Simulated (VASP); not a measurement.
# KTlIF: structure and properties in VASP, part 4 of 6

Wanted: the relaxed cell of KTlIF and its properties. The cell is invented: it takes the structure of a Materials Project entry for KNaICl (space group 123 there), with some of its atoms replaced by other elements, volume scaled by an estimate. It may not be a known or stable phase.

VASP 6.6.1, plane waves and PAW; the level of theory is named at each step.

So far, gap on the k-mesh (eV): step 2 (rough relaxation of the start cell) 2.70; step 3 (relaxing cell and atoms (revPBE)) 3.10; step 6 (total and projected DOS (revPBE)) 2.93. The relaxed cell has a = 4.822, c = 6.822 Å (conventional setting).

**7. Elastic constants (revPBE)**

Level of this step: revPBE; plane waves and PAW (Tl_d, I, K_sv, F); invented cell (VASP).

IBRION = 6 with ISIF = 3 strains the cell both ways at fixed fractional positions, and adds the ions' share afterwards from the force constants. Stress converges slowly with the basis, so the cutoff is raised.

File INCAR:

```
SYSTEM = KTlIF
PREC = Accurate
ENCUT = 560
EDIFF = 1E-07
NELM = 100
ISMEAR = -1
SIGMA = 0.05
LREAL = .FALSE.
ALGO = Normal
GGA = RE
NBANDS = 24
LORBIT = 11
LWAVE = .FALSE.
LCHARG = .FALSE.
KPAR = 2
IBRION = 6
NFREE = 2
POTIM = 0.015
ISIF = 3
NSW = 1
```

File POSCAR:

```
KTlIF
1.0
    4.8223731690      0.0000000000      0.0000000000
    0.0000000000      4.8223731690      0.0000000000
    0.0000000000      0.0000000000      6.8215966159
Tl I K F
1 1 1 1
Direct
    0.0000000000      0.0000000000      0.0000000000
    0.5000000000      0.5000000000      0.0000000000
    0.5000000000      0.5000000000      0.5000000000
    0.0000000000      0.0000000000      0.5000000000
```

File KPOINTS:

```
Automatic mesh
0
Gamma
5 5 4
0 0 0
```

Potentials, in the order of the species: Tl_d, I, K_sv and F (PBE family, release 64).

Started as:

```console
mpirun -np 2 vasp_std
```

The log of the run:

```text
[... set-up lines as in an earlier step ...]
 entering main loop
       N       E                     dE             d eps       ncg     rms          rms(c)
DAV:   1     0.244793596589E+03    0.24479E+03   -0.17249E+04   864   0.135E+03
DAV:   2     0.403368547119E+01   -0.24076E+03   -0.23436E+03  1032   0.316E+02
DAV:   3    -0.133041915604E+02   -0.17338E+02   -0.17285E+02  1320   0.762E+01
DAV:   4    -0.138426815250E+02   -0.53849E+00   -0.53796E+00  1216   0.975E+00
DAV:   5    -0.138559299102E+02   -0.13248E-01   -0.13248E-01  1248   0.133E+00    0.751E+00
DAV:   6    -0.118283922125E+02    0.20275E+01   -0.76657E+00  1000   0.111E+01    0.351E+00
DAV:   7    -0.117200491658E+02    0.10834E+00   -0.32966E-01  1008   0.295E+00    0.214E+00
DAV:   8    -0.116660075712E+02    0.54042E-01   -0.18605E-01  1008   0.281E+00    0.377E-01
DAV:   9    -0.116746843980E+02   -0.86768E-02   -0.33975E-02  1064   0.893E-01    0.241E-01
DAV:  10    -0.116772649796E+02   -0.25806E-02   -0.31714E-03  1032   0.297E-01    0.132E-01
DAV:  11    -0.116785331348E+02   -0.12682E-02   -0.38089E-03  1000   0.318E-01    0.528E-02
DAV:  12    -0.116785314756E+02    0.16592E-05   -0.76613E-04  1080   0.113E-01    0.266E-02
DAV:  13    -0.116785348114E+02   -0.33358E-05   -0.86477E-05  1016   0.448E-02    0.752E-03
DAV:  14    -0.116785391393E+02   -0.43279E-05   -0.21550E-05  1040   0.233E-02    0.677E-03
DAV:  15    -0.116785392925E+02   -0.15322E-06   -0.24569E-06  1272   0.711E-03    0.391E-03
DAV:  16    -0.116785396382E+02   -0.34568E-06   -0.62305E-07  1008   0.475E-03    0.182E-03
DAV:  17    -0.116785395920E+02    0.46140E-07   -0.39754E-07  1080   0.256E-03
   1 F= -.11678540E+02 E0= -.11678540E+02  d E =-.914041E-11
 Found     8 degrees of freedom:
 Adding 6 more for cell shape distortion
 Finite differences POTIM= 0.01500 DOF=  14
 bond charge predicted
       N       E                     dE             d eps       ncg     rms          rms(c)
DAV:   1    -0.117764959433E+02   -0.97956E-01   -0.31474E+00  1296   0.123E+01    0.214E+00
DAV:   2    -0.116947744795E+02    0.81721E-01   -0.27935E-01  1352   0.338E+00    0.736E-01
DAV:   3    -0.116800561010E+02    0.14718E-01   -0.29771E-02  1656   0.119E+00    0.455E-01
DAV:   4    -0.116766751038E+02    0.33810E-02   -0.79203E-03  2016   0.532E-01    0.288E-01
DAV:   5    -0.116764445629E+02    0.23054E-03   -0.70415E-04  2288   0.166E-01    0.700E-02
DAV:   6    -0.116764297849E+02    0.14778E-04   -0.18491E-04  2120   0.884E-02    0.219E-02
DAV:   7    -0.116764339817E+02   -0.41968E-05   -0.14546E-05  1672   0.230E-02    0.921E-03
DAV:   8    -0.116764357572E+02   -0.17754E-05   -0.38699E-06  1728   0.116E-02    0.286E-03
DAV:   9    -0.116764359717E+02   -0.21455E-06   -0.15541E-07  1280   0.290E-03    0.117E-03
DAV:  10    -0.116764361817E+02   -0.20998E-06   -0.98406E-08  1152   0.208E-03    0.472E-04
DAV:  11    -0.116764362705E+02   -0.88838E-07   -0.24176E-08  1208   0.103E-03
   2 F= -.11676436E+02 E0= -.11676436E+02  d E =-.790520E-10
[... from here on, the cycles between the ionic steps are left out ...]
   3 F= -.11675810E+02 E0= -.11675810E+02  d E =-.743177E-10
   4 F= -.11676436E+02 E0= -.11676436E+02  d E =-.790490E-10
   5 F= -.11675810E+02 E0= -.11675810E+02  d E =-.743254E-10
   6 F= -.11676765E+02 E0= -.11676765E+02  d E =-.197178E-10
   7 F= -.11675345E+02 E0= -.11675345E+02  d E =-.587803E-10
   8 F= -.11677270E+02 E0= -.11677270E+02  d E =-.102373E-10
   9 F= -.11677270E+02 E0= -.11677270E+02  d E =-.102382E-10
  10 F= -.11678128E+02 E0= -.11678128E+02  d E =-.906970E-11
  11 F= -.11678128E+02 E0= -.11678128E+02  d E =-.906972E-11
  12 F= -.11678131E+02 E0= -.11678131E+02  d E =-.907365E-11
  13 F= -.11678131E+02 E0= -.11678131E+02  d E =-.890300E-11
  14 F= -.11678351E+02 E0= -.11678351E+02  d E =-.891457E-11
  15 F= -.11678351E+02 E0= -.11678351E+02  d E =-.914282E-11
  16 F= -.11678640E+02 E0= -.11678640E+02  d E =-.914460E-11
  17 F= -.11678640E+02 E0= -.11678640E+02  d E =-.914538E-11
  18 F= -.11678402E+02 E0= -.11678402E+02  d E =-.916894E-11
  19 F= -.11678402E+02 E0= -.11678402E+02  d E =-.917021E-11
  20 F= -.11678312E+02 E0= -.11678312E+02  d E =-.911991E-11
  21 F= -.11678312E+02 E0= -.11678312E+02  d E =-.911846E-11
  22 F= -.11678606E+02 E0= -.11678606E+02  d E =-.914360E-11
  23 F= -.11678606E+02 E0= -.11678606E+02  d E =-.914329E-11
  24 F= -.11678235E+02 E0= -.11678235E+02  d E =-.913388E-11
  25 F= -.11678235E+02 E0= -.11678235E+02  d E =-.913485E-11
  26 F= -.11678575E+02 E0= -.11678575E+02  d E =-.914603E-11
  27 F= -.11678575E+02 E0= -.11678575E+02  d E =-.914337E-11
  28 F= -.11678583E+02 E0= -.11678583E+02  d E =-.916995E-11
 Finite differences progress:
  Degree of freedom:  14/ 14
  Displacement:        1/  2
  Total:              27/ 28
 bond charge predicted
       N       E                     dE             d eps       ncg     rms          rms(c)
DAV:   1    -0.116724591727E+02    0.61237E-02   -0.68556E+00   864   0.116E+01    0.146E-01
DAV:   2    -0.116788926263E+02   -0.64335E-02   -0.67002E-02   864   0.110E+00    0.934E-02
DAV:   3    -0.116787383314E+02    0.15429E-03   -0.78477E-04  1200   0.112E-01    0.594E-02
DAV:   4    -0.116785573262E+02    0.18101E-03   -0.54306E-04   936   0.137E-01    0.173E-02
DAV:   5    -0.116785759548E+02   -0.18629E-04   -0.10827E-04   992   0.428E-02    0.118E-02
DAV:   6    -0.116785802284E+02   -0.42735E-05   -0.66013E-06  1000   0.141E-02    0.698E-03
DAV:   7    -0.116785823467E+02   -0.21184E-05   -0.43541E-06   872   0.149E-02    0.121E-03
DAV:   8    -0.116785828171E+02   -0.47032E-06   -0.10375E-06  1056   0.506E-03    0.955E-04
DAV:   9    -0.116785829502E+02   -0.13318E-06   -0.18288E-07   792   0.242E-03    0.457E-04
DAV:  10    -0.116785829734E+02   -0.23145E-07   -0.42054E-08   784   0.138E-03
  29 F= -.11678583E+02 E0= -.11678583E+02  d E =-.917316E-11
 Finite differences progress:
  Degree of freedom:  14/ 14
  Displacement:        2/  2
  Total:              28/ 28
```

It took 14 min on 2 MPI ranks of Intel Xeon Platinum 8259CL at 2.50GHz (Skylake/Cascade Lake), shared host; peak memory 1 GiB.

From OUTCAR (step 7):

```text
   ENCUT  =  560.0 eV  41.16 Ry    6.42 a.u.   9.30  9.30 13.16*2*pi/ulx,y,z

   NELECT =      36.0000    total number of electrons

 E-fermi :   1.1215

 k-point     1 :       0.0000    0.0000    0.0000
  band No.  band energies     occupation
    ...
     14      -1.6864      2.00000
     15      -1.6864      2.00000
     16      -0.6795      2.00000
     17      -0.5822      2.00000
     18      -0.5822      2.00000
     19       4.3027      0.00000
     20       4.5345      0.00000
     21       5.6049      0.00000
     22       5.9677      0.00000
     23       5.9677      0.00000
    ...

  Total        0.0155262      0.0155262      0.0338475      0.0000000      0.0000000      0.0000000
  in kB        0.1568083      0.1568083      0.3418453      0.0000000      0.0000000      0.0000000
  external PRESSURE =       0.2184873 kB  Pullay stress =       0.0000000 kB

 POSITION                                       TOTAL-FORCE (eV/Angst)
 -----------------------------------------------------------------------------------
      0.00000      0.00000      0.00000         0.000000      0.000000      0.016823
      2.41119      2.41119      0.00000        -0.000000      0.000000     -0.002977
      2.41119      2.41119      3.41080         0.000000      0.000000     -0.007563
      0.00000      0.00000      3.39580        -0.000000      0.000000     -0.006283
 -----------------------------------------------------------------------------------
    total drift:                               -0.000001      0.000000      0.000968

  FREE ENERGIE OF THE ION-ELECTRON SYSTEM (eV)
  ---------------------------------------------------
  free  energy   TOTEN  =       -11.6785829734 eV

  energy  without entropy=      -11.6785829734  energy(sigma->0) =      -11.67858297

  SYMMETRIZED ELASTIC MODULI (kBar)
 Direction    XX          YY          ZZ          XY          YZ          ZX
 --------------------------------------------------------------------------------
 XX         217.7539    108.8363     55.1607      0.0000      0.0000     -0.0000
 YY         108.8363    217.7539     55.1607      0.0000     -0.0000      0.0000
 ZZ          55.1607     55.1607    222.8278      0.0000      0.0000      0.0000
 XY           0.0000      0.0000      0.0000    114.0530      0.0000      0.0000
 YZ           0.0000     -0.0000      0.0000      0.0000     41.5716      0.0000
 ZX          -0.0000      0.0000      0.0000      0.0000      0.0000     41.5716
 --------------------------------------------------------------------------------

 Eigenvectors and eigenvalues of the dynamical matrix
 ----------------------------------------------------

   1 f  =    4.518773 THz    28.392287 2PiTHz  150.730037 cm-1    18.688134 meV
             X         Y         Z           dx          dy          dz
      0.000000  0.000000  0.000000     0.000000   -0.000000   -0.069684
      2.411187  2.411187  0.000000     0.000000    0.000000   -0.362371
      2.411187  2.411187  3.410798    -0.000000    0.000000    0.916031
      0.000000  0.000000  3.410798    -0.000000    0.000000   -0.157219

   2 f  =    2.083870 THz    13.093340 2PiTHz   69.510412 cm-1     8.618189 meV
             X         Y         Z           dx          dy          dz
      0.000000  0.000000  0.000000    -0.647213   -0.208816   -0.000000
      2.411187  2.411187  0.000000     0.645959    0.208411   -0.000000
      2.411187  2.411187  3.410798     0.182857    0.058997   -0.000000
      0.000000  0.000000  3.410798     0.190089    0.061330   -0.000000

   3 f  =    2.083870 THz    13.093340 2PiTHz   69.510412 cm-1     8.618189 meV
             X         Y         Z           dx          dy          dz
      0.000000  0.000000  0.000000     0.208816   -0.647213    0.000000
      2.411187  2.411187  0.000000    -0.208411    0.645959   -0.000000
      2.411187  2.411187  3.410798    -0.058997    0.182857    0.000000
      0.000000  0.000000  3.410798    -0.061330    0.190089    0.000000

[...]
2.411187  2.411187  3.410798     0.275761    0.540748   -0.000000
      0.000000  0.000000  3.410798     0.290663    0.569969   -0.000000

   6 f  =    1.320357 THz     8.296047 2PiTHz   44.042365 cm-1     5.460555 meV
             X         Y         Z           dx          dy          dz
      0.000000  0.000000  0.000000    -0.089340    0.045560    0.000000
      2.411187  2.411187  0.000000    -0.410314    0.209245   -0.000000
      2.411187  2.411187  3.410798     0.540748   -0.275761   -0.000000
      0.000000  0.000000  3.410798     0.569969   -0.290663    0.000000

   7 f/i=    0.001173 THz     0.007369 2PiTHz    0.039121 cm-1     0.004850 meV
             X         Y         Z           dx          dy          dz
      0.000000  0.000000  0.000000    -0.675221    0.261801   -0.000000
      2.411187  2.411187  0.000000    -0.531615    0.206121   -0.000000
      2.411187  2.411187  3.410798    -0.296079    0.114798   -0.000000
      0.000000  0.000000  3.410798    -0.207641    0.080508   -0.000000

   8 f/i=    0.001173 THz     0.007369 2PiTHz    0.039121 cm-1     0.004850 meV
             X         Y         Z           dx          dy          dz
      0.000000  0.000000  0.000000    -0.261801   -0.675221    0.000000
      2.411187  2.411187  0.000000    -0.206121   -0.531615    0.000000
      2.411187  2.411187  3.410798    -0.114798   -0.296079    0.000000
      0.000000  0.000000  3.410798    -0.080508   -0.207641    0.000000

   9 f/i=    0.026366 THz     0.165661 2PiTHz    0.879466 cm-1     0.109040 meV
             X         Y         Z           dx          dy          dz
      0.000000  0.000000  0.000000     0.000000   -0.000000   -0.711623
      2.411187  2.411187  0.000000     0.000000   -0.000000   -0.584752
      2.411187  2.411187  3.410798     0.000000   -0.000000   -0.322836
      0.000000  0.000000  3.410798     0.000000   -0.000000   -0.217796

  10 f/i=    2.961426 THz    18.607188 2PiTHz   98.782535 cm-1    12.247468 meV
             X         Y         Z           dx          dy          dz
      0.000000  0.000000  0.000000    -0.000000    0.000000    0.471208
      2.411187  2.411187  0.000000    -0.000000    0.000000   -0.161099
      2.411187  2.411187  3.410798     0.000000   -0.000000   -0.173703
      0.000000  0.000000  3.410798    -0.000000    0.000000   -0.849610

  11 f/i=    3.029591 THz    19.035483 2PiTHz  101.056283 cm-1    12.529377 meV
             X         Y         Z           dx          dy          dz
      0.000000  0.000000  0.000000    -0.052545    0.015173    0.000000
      2.411187  2.411187  0.000000    -0.043611    0.012593    0.000000
      2.411187  2.411187  3.410798     0.675119   -0.194942    0.000000
      0.000000  0.000000  3.410798    -0.680140    0.196392    0.000000

  12 f/i=    3.029591 THz    19.035483 2PiTHz  101.056283 cm-1    12.529377 meV
             X         Y         Z           dx          dy          dz
      0.000000  0.000000  0.000000     0.015173    0.052545   -0.000000
      2.411187  2.411187  0.000000     0.012593    0.043611   -0.000000
      2.411187  2.411187  3.410798    -0.194942   -0.675119    0.000000
      0.000000  0.000000  3.410798     0.196392    0.680140    0.000000

 ELASTIC MODULI CONTR FROM IONIC RELAXATION (kBar)
 Direction    XX          YY          ZZ          XY          YZ          ZX
 --------------------------------------------------------------------------------
 XX           0.0000      0.0000      0.0000      0.0000      0.0000      0.0000
 YY           0.0000      0.0000      0.0000      0.0000      0.0000      0.0000
 ZZ           0.0000      0.0000      0.0000      0.0000      0.0000      0.0000
 XY           0.0000      0.0000      0.0000      0.0000      0.0000      0.0000
 YZ           0.0000      0.0000      0.0000      0.0000      0.0000      0.0000
 ZX           0.0000      0.0000      0.0000      0.0000      0.0000      0.0000
 --------------------------------------------------------------------------------

 TOTAL ELASTIC MODULI (kBar)
 Direction    XX          YY          ZZ          XY          YZ          ZX
 --------------------------------------------------------------------------------
 XX         217.7539    108.8363     55.1607      0.0000      0.0000     -0.0000
 YY         108.8363    217.7539     55.1607      0.0000     -0.0000      0.0000
 ZZ          55.1607     55.1607    222.8278      0.0000      0.0000      0.0000
 XY           0.0000      0.0000      0.0000    114.0530      0.0000      0.0000
 YZ           0.0000     -0.0000      0.0000      0.0000     41.5716      0.0000
 ZX          -0.0000      0.0000      0.0000      0.0000      0.0000     41.5716
 --------------------------------------------------------------------------------

[... 5 parts as in an earlier step ...]

[... 11 further parts left out ...]
```

CONTCAR:

```
KTlIF
   1.00000000000000
     4.8223731689999996    0.0000000000000000    0.0000000000000000
     0.0000000000000000    4.8223731689999996    0.0000000000000000
     0.0000000000000000    0.0000000000000000    6.8215966158999999
  Tl              I               K               F
     1     1     1     1
Direct
     0.0000000000000000    0.0000000000000000    0.0000000000000000
     0.5000000000000000    0.5000000000000000    0.0000000000000000
     0.5000000000000000    0.5000000000000000    0.5000000000000000
     0.0000000000000000    0.0000000000000000    0.4978011012898304
```

The last energy, forces, stress and levels in OUTCAR belong to the last displaced cell, not to the cell of POSCAR. With imaginary modes the cell is no minimum, so the ionic parts of its dielectric, piezoelectric and elastic tensors have no meaning.

This step gave:

```yaml
bands: 24
irreducible_k_points: 18
pressure_of_the_cell: 0.02226 GPa
largest_force_of_the_cell: 0 eV/Å
mechanically_stable: yes
bulk_modulus_voigt: 12.19 GPa
shear_modulus_voigt: 6.872 GPa
bulk_modulus_hill: 12.14 GPa
shear_modulus_hill: 6.336 GPa
young_s_modulus: 16.19 GPa
poisson_s_ratio: 0.2777
```

Elastic constants with relaxed ions, Voigt order xx yy zz yz xz xy (GPa):

```
21.78 10.88  5.52  0.00  0.00  0.00
10.88 21.78  5.52  0.00  0.00  0.00
 5.52  5.52 22.28  0.00  0.00  0.00
 0.00  0.00  0.00  4.16  0.00  0.00
 0.00  0.00  0.00  0.00  4.16  0.00
 0.00  0.00  0.00  0.00  0.00 11.41
```

Transverse limit, no LO-TO splitting. The modes at Γ (shares of kinetic energy by element, %) (negative means imaginary):

```csv
mode,frequency (cm⁻¹),symmetry,Tl %,I %,K %,F %
1,-101.1,Eu,0,0,49,50
2,-101.1,Eu,0,0,49,50
3,-98.8,A2u,22,3,3,72
4,-0.9,acoustic,51,34,10,5
5,0.0,acoustic,52,33,10,5
6,0.0,acoustic,52,33,10,5
7,44.0,Eu,1,21,37,41
8,44.0,Eu,1,21,37,41
9,56.6,A2u,27,50,3,21
10,69.5,Eu,46,46,4,4
11,69.5,Eu,46,46,4,4
12,150.7,A2u,0,13,84,2
```

Displacements in mode 2 (-101.1 cm⁻¹), the largest set to 1:
```
Tl1 -0.02  0.01  0.00
I2  -0.02  0.01  0.00
K3   0.69 -0.20  0.00
F4  -1.00  0.29  0.00
```

Displacements in mode 12 (150.7 cm⁻¹), the largest set to 1:
```
Tl1  0.00  0.00 -0.03
I2   0.00  0.00 -0.22
K3   0.00  0.00  1.00
F4   0.00  0.00 -0.25
```

B/G is 1.92, which by Pugh's rule of thumb (1.75) points to a ductile solid. With the density of 4.08 g/cm³ the Hill moduli give sound speeds of 2.25 km/s (longitudinal) and 1.25 km/s (transverse), and from their mean a Debye temperature of 121 K.

[end of part 4 of 6]

[Lines on the potential files, build, host, timing and source positions are cut from VASP's logs without a mark.]

[Logs are printed without paths, hosts, clocks, repeated set-up lines and the standing remarks that a program may print on its own settings, such as how far it seeks lower states.]

[Hosts, paths, dates, database ids (printed as entryN), source tags and the programs' standing remarks are cut or masked in the printed files.]

[A measured line is paired with the nearest computed mode of its activity, which favours agreement.]

[In band tables of VASP the shares of atoms and orbitals are scaled to a sum of 1 inside the atoms' spheres.]
